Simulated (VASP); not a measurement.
VASP ran on this input.

### INCAR
```
SYSTEM = Yb
PREC = Accurate
ENCUT = 400
EDIFF = 1E-6
NELM = 100
ALGO = Normal
LREAL = .FALSE.
LASPH = .TRUE.
ISMEAR = 1
SIGMA = 0.1
GGA = PE
LMAXMIX = 6
LWAVE = .FALSE.
LCHARG = .FALSE.
ISIF = 2
```

File POSCAR:
```
Yb
1
    0.0000000000     2.7400322596     2.7400052744
    2.7399704570     0.0000000000     2.7399626408
    2.7399472563     2.7400440270     0.0000000000
Yb
1
Direct
  0.0000000000   0.0000000000   0.0000000000
```

**KPOINTS**
```
Automatic mesh
0
Gamma
9 9 9
0 0 0
```

POTCAR, in this order: Yb_2 (PBE.64 set). Program: vasp_std.

What VASP printed:

### standard output
```
 POSCAR found type information on POSCAR Yb
 POSCAR found :  1 types and       1 ions
 Reading from existing POTCAR
 Reading from existing POTCAR

 -----------------------------------------------------------------------------
|                                                                             |
|           W    W    AA    RRRRR   N    N  II  N    N   GGGG   !!!           |
|           W    W   A  A   R    R  NN   N  II  NN   N  G    G  !!!           |
|           W    W  A    A  R    R  N N  N  II  N N  N  G       !!!           |
|           W WW W  AAAAAA  RRRRR   N  N N  II  N  N N  G  GGG   !            |
|           WW  WW  A    A  R   R   N   NN  II  N   NN  G    G                |
|           W    W  A    A  R    R  N    N  II  N    N   GGGG   !!!           |
|                                                                             |
|     Inconsistent Bravais lattice types found for crystalline and            |
|     reciprocal lattice:                                                     |
|                                                                             |
|        Crystalline: base-centered monoclinic                                |
|        Reciprocal : body-centered orthorhombic                              |
|                    (instead of base-centered monoclinic)                    |
|                                                                             |
|     In most cases this is due to inaccuracies in the specification of       |
|     the crytalline lattice vectors.                                         |
|                                                                             |
|     Suggested SOLUTIONS:                                                    |
|      ) Refine the lattice parameters of your structure,                     |
|      ) and/or try changing SYMPREC.                                         |
|                                                                             |
 -----------------------------------------------------------------------------

 LDA part: xc-table for (Slater+PW92), standard interpolation

 -----------------------------------------------------------------------------
|                                                                             |
|     EEEEEEE  RRRRRR   RRRRRR   OOOOOOO  RRRRRR      ###     ###     ###     |
|     E        R     R  R     R  O     O  R     R     ###     ###     ###     |
|     E        R     R  R     R  O     O  R     R     ###     ###     ###     |
|     EEEEE    RRRRRR   RRRRRR   O     O  RRRRRR       #       #       #      |
|     E        R   R    R   R    O     O  R   R                               |
|     E        R    R   R    R   O     O  R    R      ###     ###     ###     |
|     EEEEEEE  R     R  R     R  OOOOOOO  R     R     ###     ###     ###     |
|                                                                             |
|     IBZKPT: not all point group operations associated with the symmetry     |
|     operators of the crystalline lattice are members of the point group     |
|     of the reciprocal lattice.                                              |
|                                                                             |
|       ---->  I REFUSE TO CONTINUE WITH THIS SICK JOB ... BYE!!! <----       |
|                                                                             |
 -----------------------------------------------------------------------------
```

Task: From input and log, find the fault in this run and mend it.

Result: The cause: the lattice vectors carry noise near SYMPREC. VASP stops with an error: IBZKPT: not all point group operations associated with the symmetry operators of the crystalline lattice are members of the point group of the reciprocal lattice. ----> I REFUSE TO CONTINUE WITH THIS SICK JOB ... BYE!!! <---- To mend it, correct POSCAR.
File POSCAR:
```
Yb
1
    0.0000000000     2.7400000000     2.7400000000
    2.7400000000     0.0000000000     2.7400000000
    2.7400000000     2.7400000000     0.0000000000
Yb
1
Direct
  0.0000000000   0.0000000000   0.0000000000
```
The mended run (PBE GGA, plane waves, VASP's PBE PAW potentials (set 64)) converges, and its OSZICAR ends with
```
   1 F= -.14621457E+01 E0= -.14627725E+01  d E =0.188035E-02
```

The compound is Yb in the fcc structure. The cell was not relaxed at this level. The 4f electrons are frozen in the core of the lanthanide potential, so the 4f levels are missing from the bands. In divalent Yb this shell is full and carries no magnetic moment.
